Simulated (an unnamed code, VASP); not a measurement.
**Zr3C2O2 in two plane-wave programs**

Aim: how closely do two programs agree when they are given the same cell, functional and k mesh? The cell is taken from a series of runs on this material, whose earlier steps may have relaxed, scaled, displaced or heated it; both programs get it as it stands.

Program: the unnamed code. Level of theory: plane waves, with VASP 6.6.1 beside it; LDA. Results are calculated unless marked as measured.

### 1. The starting structure

The cell holds 7 atoms: 2 O, 3 Zr and 2 C. Cell: a = 3.264 Å, b = 3.264 Å, c = 21.700 Å, α = 90.0°, β = 90.0°, γ = 120.0°. It derives from Zr3C2. Kind MXene sheet; termination O; lattice typed, then relaxed in the plane. Vacuum lies along c.

### 2. The unnamed code: single point, LDA

The unnamed code runs on its default PAW (the set named soft_2) files.

With cell and atoms fixed, the geometry can't cause a difference; cores, projectors, grids and the points listed under the comparison can.

The input, input.yaml:

```yaml
crystal:
  lattice:
    - [3.2642258002, 0.0, 0.0]
    - [-1.6321129001, 2.8269024667, 0.0]
    - [0.0, 0.0, 21.7]
  atoms:
    - { symbol: O, position: [0.6666666667, 0.3333333333, 0.6674958803] }
    - { symbol: Zr, position: [0.3333333333, 0.6666666667, 0.6259914924] }
    - { symbol: C, position: [0.0, 0.0, 0.5620210644] }
    - { symbol: Zr, position: [0.6666666667, 0.3333333333, 0.5] }
    - { symbol: C, position: [0.3333333333, 0.6666666667, 0.4379789356] }
    - { symbol: Zr, position: [0.0, 0.0, 0.3740085076] }
    - { symbol: O, position: [0.6666666667, 0.3333333333, 0.3325041197] }
kpoints:
  mp_grid: { grid: [12, 12, 1] }
scf:
  occupations: { method: fermi_dirac, width: 0.05 }
  n_extra_bands: 8
hamiltonian:
  xc: lda
  pseudopotentials: { kind: paw }
output:
  forces: true
  write_potential: true
  volumetric_format: []
  efg: { contact_densities: true }
  dos:
    projected: true
    de: 0.05
    e_range: [-30, 12]
    method: { smearing: { sigma: 0.15, scheme: gaussian } }
  eigenstates:
    kpoints:
      - [0.33333333, 0.33333333, 0.0]
      - [0.31666667, 0.31666667, 0.0]
      - [0.3, 0.3, 0.0]
      - [0.28333333, 0.28333333, 0.0]
      - [0.26666667, 0.26666667, 0.0]
      - [0.25, 0.25, 0.0]
      - [0.23333333, 0.23333333, 0.0]
      - [0.21666667, 0.21666667, 0.0]
      - [0.2, 0.2, 0.0]
      - [0.18333333, 0.18333333, 0.0]
      - [0.16666667, 0.16666667, 0.0]
      - [0.15, 0.15, 0.0]
      - [0.13333333, 0.13333333, 0.0]
      - [0.11666667, 0.11666667, 0.0]
      - [0.1, 0.1, 0.0]
      - [0.08333333, 0.08333333, 0.0]
      - [0.06666667, 0.06666667, 0.0]
      - [0.05, 0.05, 0.0]
      - [0.03333333, 0.03333333, 0.0]
      - [0.01666667, 0.01666667, 0.0]
      - [0.0, 0.0, 0.0]
      - [0.02777778, 0.0, 0.0]
      - [0.05555556, 0.0, 0.0]
      - [0.08333333, 0.0, 0.0]
      - [0.11111111, 0.0, 0.0]
      - [0.13888889, 0.0, 0.0]
      - [0.16666667, 0.0, 0.0]
      - [0.19444444, 0.0, 0.0]
      - [0.22222222, 0.0, 0.0]
      - [0.25, 0.0, 0.0]
      - [0.27777778, 0.0, 0.0]
      - [0.30555556, 0.0, 0.0]
      - [0.33333333, 0.0, 0.0]
      - [0.36111111, 0.0, 0.0]
      - [0.38888889, 0.0, 0.0]
      - [0.41666667, 0.0, 0.0]
      - [0.44444444, 0.0, 0.0]
      - [0.47222222, 0.0, 0.0]
      - [0.5, 0.0, 0.0]
      - [0.48333333, 0.03333333, 0.0]
      - [0.46666667, 0.06666667, 0.0]
      - [0.45, 0.1, 0.0]
      - [0.43333333, 0.13333333, 0.0]
      - [0.41666667, 0.16666667, 0.0]
      - [0.4, 0.2, 0.0]
      - [0.38333333, 0.23333333, 0.0]
      - [0.36666667, 0.26666667, 0.0]
      - [0.35, 0.3, 0.0]
    e_range: [-8.0, 4.0]
    unfold:
      supercell_matrix: [[1, 0, 0], [0, 1, 0], [0, 0, 1]]
      layers:
        axis: 3
        edges: [0.148172, 0.42865, 0.42875, 0.57125, 0.57135, 0.851828]
```

Run with:

```console
$ dft run input.yaml --threads 8 --pin off --max-ram 22528MiB --backend cpu --events-out ev --progress --plain --runs-dir out
```

Numbers of over 12 decimals in the logs are rounded to 6 here.

The log of the run:

```text
scf.n_extra_bands = 8 over 28 filled bands (N_el = 56.0): the run solves 36 bands
Zr: output.efg is read without spin–orbit coupling, which moves field gradients at and beside such atoms by some per cent and up to a factor of two; PAW files take it under magnetization.noncollinear and magnetization.spin_orbit
Engine: dft, aarch64-unknown-linux-gnu
Pseudopotentials: kind: paw
Pseudopotential: O, paw, valence charge 6, recommended cutoff 420 eV (normal), O.paw
Pseudopotential: Zr, paw, valence charge 12, recommended cutoff 420 eV (normal), Zr.paw
Pseudopotential: C, paw, valence charge 4, recommended cutoff 420 eV (normal), C.paw
Functional definition: SPW92
  exchange = slater_x
  correlation = pw_c
Crystal: 7 atoms, lattice volume = 200.240 Å³
Basis set: ecut = 420 eV, 3985 PW (Γ)
Bands: 36, of which v1, the nominal top of the filled ones, is band 28 counted from 1 (27 counted from 0)
Symmetry: 12 space group operations
Space group: P-3m1 (ITA 164), of the structure as read, at distance tolerance 5.9e-5 Å
k-points: 19 of 144
Non-local potential: O, projectors of the file, l = 0: 2, l = 1: 2, l = 2: 1
Non-local potential: Zr, projectors of the file, l = 0: 3, l = 1: 2, l = 2: 2, l = 3: 2
Non-local potential: C, projectors of the file, l = 0: 2, l = 1: 2, l = 2: 1
PAW form: soft (Blöchl's): semilocal exchange-correlation on the pseudo side does not see the compensation charge
PAW frozen core: O, regenerated for the run's functional, and the local potential with it (the file was generated under x = pbe(κ = 0.804, μ = 0.219515), c = pbe(β = 0.066725))
PAW frozen core: Zr, regenerated for the run's functional, and the local potential with it (the file was generated under x = pbe(κ = 0.804, μ = 0.219515), c = pbe(β = 0.066725))
PAW frozen core: C, regenerated for the run's functional, and the local potential with it (the file was generated under x = pbe(κ = 0.804, μ = 0.219515), c = pbe(β = 0.066725))
PAW one-centre angular grid: O, 110 points (default); XC on 64 Gauss nodes
PAW one-centre angular grid: Zr, 590 points (default); XC on 64 Gauss nodes
PAW one-centre angular grid: C, 110 points (default); XC on 64 Gauss nodes
Initial density: superposition of atomic densities (neutral atoms: chi_scale 0, normalization atom), corrected by the library's trained network
Initial wavefunctions: pseudopotential atomic-orbital guess
Functional: x = slater, c = lda
SCF iter   1: F=—  HF=-13836.931894 eV  |F-HF|=—  |Δ(HF+E_count)|=         —  Δρ=8.64e-3  dr2=1.45e-1  ethr=1.77e-3  ⟨swp⟩=7.5  Hψ=3265  notcnv=0  defer=4
preconditioner: auto → LDOS  [metal: Δε(μ)=0.059 eV  Ē_g=9.137 eV  σ=0.050 eV  W_gap=0.27  n_scr=14 (ndim 8)  ℏωp=14.8 eV  f_vac=0.547  D(μ)=0.77/eV (n_scr^D=4)  β→1.0]
SCF iter   2: F=—  HF=-13836.978213 eV  |F-HF|=—  |Δ(HF+E_count)|=   4.63e-2  Δρ=1.26e-2  dr2=3.31e-1  ethr=2.58e-4  ⟨swp⟩=3.6  Hψ=1698  notcnv=0  defer=40  recentre
SCF iter   3: F=—  HF=-13836.904668 eV  |F-HF|=—  |Δ(HF+E_count)|=   7.35e-2  Δρ=1.55e-3  dr2=6.13e-3  ethr=2.58e-4  ⟨swp⟩=2.7  Hψ=1095  notcnv=0  defer=40
SCF iter   4: F=—  HF=-13836.903877 eV  |F-HF|=—  |Δ(HF+E_count)|=   7.92e-4  Δρ=3.65e-4  dr2=3.07e-4  ethr=1.09e-5  ⟨swp⟩=2.1  Hψ=950  notcnv=0  defer=40
SCF iter   5: F=—  HF=-13836.903933 eV  |F-HF|=—  |Δ(HF+E_count)|=   5.68e-5  Δρ=7.59e-5  dr2=1.24e-5  ethr=5.47e-7  ⟨swp⟩=2.5  Hψ=917  notcnv=0  defer=40
SCF iter   6: F=—  HF=-13836.903801 eV  |F-HF|=—  |Δ(HF+E_count)|=   1.32e-4  Δρ=2.15e-5  dr2=6.71e-7  ethr=2.22e-8  ⟨swp⟩=2.4  Hψ=1022  notcnv=0  defer=40
SCF iter   7: F=—  HF=-13836.903802 eV  |F-HF|=—  |Δ(HF+E_count)|=   1.01e-6  Δρ=7.06e-6  dr2=1.65e-7  ethr=1.79e-10  ⟨swp⟩=18.9  Hψ=6604  notcnv=0
SCF iter   8: F=-13836.903802 eV  HF=-13836.903802 eV  |F-HF|=1.88e-9  |Δ(HF+E_count)|=   3.48e-8  Δρ=2.59e-6  dr2=1.07e-8  ethr=1.79e-10  ⟨swp⟩=10.4  Hψ=4878  notcnv=0
SCF 1 converged in 8 iterations: F = -13836.903802 eV  dr2 = 1.07e-8
  greatest PAW one-centre occupation: 0.997 electrons in one spin orbital (limit 2), on the Zr atom at site 3 (counted from 0), in its partial waves of l = 0
NSCF: frozen V_eff on 48 k-points
WARN: The output density's exchange-correlation potential varies sharply where the density is thin. Do not read a vacuum level from v_tot or v_xc, or from such a field of the output density. On a cell that repeats whose density bears no net charge and no dipole along the vacuum's axis use v_es (v_loc + v_h of the components); under efield.dipole_correction with no amplitude use v_es + v_field, which holds any externa [...]
SCF converged after 8 iterations
Free energy (F): -13836.903802 eV
Harris-Foulkes:  -13836.903802 eV  (|F-HF|=1.88e-9)
Internal energy: -13836.897721 eV  (E = F + TS)
E sigma→0 (E₀):  -13836.900762 eV
Entropy (-TS):   -0.006081 eV (-0.869 meV/atom)
Fermi energy:    2.839575 eV
--- Per-component energies (eV) ---
  E_band       = -798.897777
  E_kinetic    = 1536.628262
  E_local      = -41629.037837  (includes V_loc(G=0)·N_el)
  E_nonlocal   = 398.939433
  E_hartree    = 20057.108518
  E_xc         = -728.132025
  E_vxc        = -885.064991  (∫ρ·V_xc dr)
  E_paw        = -9021.752756  (= ΣΔE_a)
  E_vpaw       = -334.582041  (= ΣTr[D̂ρ^β])
  E_aug_tail   = 0.005099  (compensation charges beyond the density's cutoff)
  E_ewald      = 15547.912874
  E_core_change = 1.430711  (= ΣΔE_core)
  E_smearing   = -0.006081  (= −TS)
  E_closure    = -0.000000  (closes the sum)
  Σ components = -13836.903802   (vs F -13836.903802, Δ=0.00e0)
--- Forces (eV/Å), atoms counted from 1 ---
  atom   1  O      0.00000000    -0.00000000     0.00127235
  atom   2  Zr    -0.00000000    -0.00000000    -0.00149162
  atom   3  C      0.00000000     0.00000000    -0.00033601
  atom   4  Zr     0.00000000     0.00000000     0.00000000
  atom   5  C      0.00000000    -0.00000000     0.00033601
  atom   6  Zr     0.00000000     0.00000000     0.00149162
  atom   7  O     -0.00000000     0.00000000    -0.00127235
  max |Σ_I F_I| component: 2.43e-17 eV/Å
--- PAW observables at the nuclei: V_zz in 10²¹ V/m², potentials from the cell's mean, atoms counted from 1 ---
  atom   1  O  V_zz =    +0.202795   η = 0.0000   by run symmetry: allowed
            electrostatic potential = -617.104031 V   contact ρ = 2125.573399 e/Å³
  atom   2  Zr V_zz =    +8.990767   η = 0.0000   by run symmetry: allowed
            electrostatic potential = -5916.780791 V   contact ρ = 488378.050046 e/Å³
  atom   3  C  V_zz =    -0.713631   η = 0.0000   by run symmetry: allowed
            electrostatic potential = -411.184120 V   contact ρ = 852.976450 e/Å³
  atom   4  Zr V_zz =    -0.280712   η = 0.0000   by run symmetry: allowed
            electrostatic potential = -5917.696751 V   contact ρ = 488375.667379 e/Å³
  atom   5  C  V_zz =    -0.713631   η = 0.0000   by run symmetry: allowed
            electrostatic potential = -411.184120 V   contact ρ = 852.976450 e/Å³
  atom   6  Zr V_zz =    +8.990767   η = 0.0000   by run symmetry: allowed
            electrostatic potential = -5916.780791 V   contact ρ = 488378.050046 e/Å³
  atom   7  O  V_zz =    +0.202795   η = 0.0000   by run symmetry: allowed
            electrostatic potential = -617.104031 V   contact ρ = 2125.573399 e/Å³
--- Band table (eV; the first three rows and the last of 19) ---
  k-point 0: bands = [... 24 lower, 0.9910, 2.3278, 3.1511, 3.1511, 4.3801, 4.3801, 4.5069, 5.1906, ... 4 higher]
  k-point 1: bands = [... 24 lower, 1.0004, 2.4042, 2.4389, 2.7660, 4.1736, 4.7442, 4.8917, 5.3381, ... 4 higher]
  k-point 2: bands = [... 24 lower, 0.9916, 1.3401, 2.1998, 2.2619, 3.7260, 5.0871, 5.1363, 5.6685, ... 4 higher]
  k-point 18: bands = [... 24 lower, 0.0102, 0.4959, 0.4959, 0.8172, 5.2410, 5.2410, 5.8429, 5.8429, ... 4 higher]
```

Wall time 4.1 s (8 threads of Arm Neoverse V2, shared host); peak memory 0.82 GiB.

### 3. VASP: single point, LDA

The same cell, functional (in two slightly different forms), mesh and smearing now go to VASP, with its own data sets.

Lines of VASP's logs that name or quote its potential files are left out.

The input, INCAR:

```
SYSTEM = Zr3C2O2
PREC = Accurate
ENCUT = 520
EDIFF = 1E-06
NELM = 120
ISMEAR = -1
SIGMA = 0.05
LREAL = .FALSE.
ALGO = Normal
GGA = PW92
NBANDS = 35
LASPH = .TRUE.
LORBIT = 11
LWAVE = .FALSE.
LCHARG = .FALSE.
ISIF = 2
GGA_COMPAT = .FALSE.
KPAR = 2
```

The input, POSCAR:

```
Zr3C2O2
1.0
    3.2642258002      0.0000000000      0.0000000000
   -1.6321129001      2.8269024667      0.0000000000
    0.0000000000      0.0000000000     21.7000000000
O Zr C
2 3 2
Direct
    0.6666666667      0.3333333333      0.6674958803
    0.6666666667      0.3333333333      0.3325041197
    0.3333333334      0.6666666666      0.6259914924
    0.6666666667      0.3333333333      0.5000000000
    0.0000000000      1.0000000000      0.3740085076
    0.0000000000      1.0000000000      0.5620210644
    0.3333333334      0.6666666666      0.4379789356
```

The input, KPOINTS:

```
Automatic mesh
0
Gamma
12 12 1
0 0 0
```

Potentials, in the order of the species: O, Zr_sv and C (LDA family, release 64).

Run with:

```console
$ mpirun -np 2 vasp_std
```

The log of the run:

```text
[banner, memory and clock lines left out]
running    2 mpi-ranks, on    1 nodes
 distrk:  each k-point on    1 cores,    2 groups
 distr:  one band on    1 cores,    1 groups

 POSCAR found type information on POSCAR O ZrC
 POSCAR found :  3 types and       7 ions
|                                                                             |
|               ----> ADVICE to this user running VASP <----                  |
|                                                                             |
|     You enforced a specific xc type in the INCAR file but a different       |
|     [... a line on the potential file left out ...]
|     I HOPE YOU KNOW WHAT YOU ARE DOING!                                     |
|                                                                             |

 LDA part: xc-table for (Slater(with rela. corr.)+PW92), standard interpolation
 POSCAR, INCAR and KPOINTS ok, starting setup
 FFT: planning ... GRIDC
 FFT: planning ... GRID_SOFT
 FFT: planning ... GRID
 WAVECAR not read
 entering main loop
       N       E                     dE             d eps       ncg     rms          rms(c)
DAV:   1     0.577777271357E+03    0.57778E+03   -0.29354E+04  1458   0.145E+03
DAV:   2    -0.283292319339E+02   -0.60611E+03   -0.59596E+03  1683   0.423E+02
DAV:   3    -0.810594410541E+02   -0.52730E+02   -0.51980E+02  1846   0.110E+02
DAV:   4    -0.859802641783E+02   -0.49208E+01   -0.49158E+01  2460   0.289E+01
DAV:   5    -0.861576200079E+02   -0.17736E+00   -0.17734E+00  1916   0.447E+00    0.419E+01
DAV:   6    -0.730952671621E+02    0.13062E+02   -0.88497E+01  1426   0.416E+01    0.178E+01
DAV:   7    -0.727679847003E+02    0.32728E+00   -0.85953E+00  1884   0.158E+01    0.934E+00
DAV:   8    -0.726552445608E+02    0.11274E+00   -0.10861E+00  1870   0.556E+00    0.134E+00
DAV:   9    -0.726421175856E+02    0.13127E-01   -0.19865E-01  1948   0.211E+00    0.830E-01
DAV:  10    -0.726369550856E+02    0.51625E-02   -0.21183E-02  1820   0.965E-01    0.349E-01
DAV:  11    -0.726358534453E+02    0.11016E-02   -0.42691E-03  1876   0.316E-01    0.142E-01
DAV:  12    -0.726364147381E+02   -0.56129E-03   -0.10013E-03  1753   0.152E-01    0.878E-02
DAV:  13    -0.726370606388E+02   -0.64590E-03   -0.82672E-04  1588   0.997E-02    0.309E-02
DAV:  14    -0.726379481994E+02   -0.88756E-03   -0.44944E-04  1561   0.700E-02    0.150E-02
DAV:  15    -0.726381924846E+02   -0.24429E-03   -0.59906E-05  1772   0.296E-02    0.824E-03
DAV:  16    -0.726383404864E+02   -0.14800E-03   -0.23364E-05  1558   0.235E-02    0.920E-03
DAV:  17    -0.726384042232E+02   -0.63737E-04   -0.15607E-05  1303   0.164E-02    0.562E-03
DAV:  18    -0.726384338868E+02   -0.29664E-04   -0.30239E-06  1316   0.779E-03    0.318E-03
DAV:  19    -0.726385096712E+02   -0.75784E-04   -0.58989E-06  1250   0.717E-03    0.296E-03
DAV:  20    -0.726385323112E+02   -0.22640E-04   -0.12202E-06  1302   0.395E-03    0.945E-04
DAV:  21    -0.726385476726E+02   -0.15361E-04   -0.76978E-07  1173   0.225E-03    0.359E-04
DAV:  22    -0.726385496857E+02   -0.20131E-05   -0.11453E-07   994   0.111E-03    0.159E-04
DAV:  23    -0.726385503846E+02   -0.69882E-06   -0.44909E-08   826   0.634E-04
   1 F= -.72638550E+02 E0= -.72635496E+02  d E =-.610842E-02
```

Hardware: 2 MPI ranks of Intel Xeon Platinum 8559C (Emerald Rapids), shared host.

(Continued in part 2 of 2.)

[Lines on the potential files, build, host, timing and source positions are cut from VASP's logs without a mark.]

[Logs are printed without paths, hosts, clocks, repeated set-up lines and the standing remarks that a program may print on its own settings, such as how far it seeks lower states.]

[Hosts, paths, dates, database ids (printed as entryN), source tags and the programs' standing remarks are cut or masked in the printed files.]

[VASP runs that did not converge can be left out without a line of their own.]
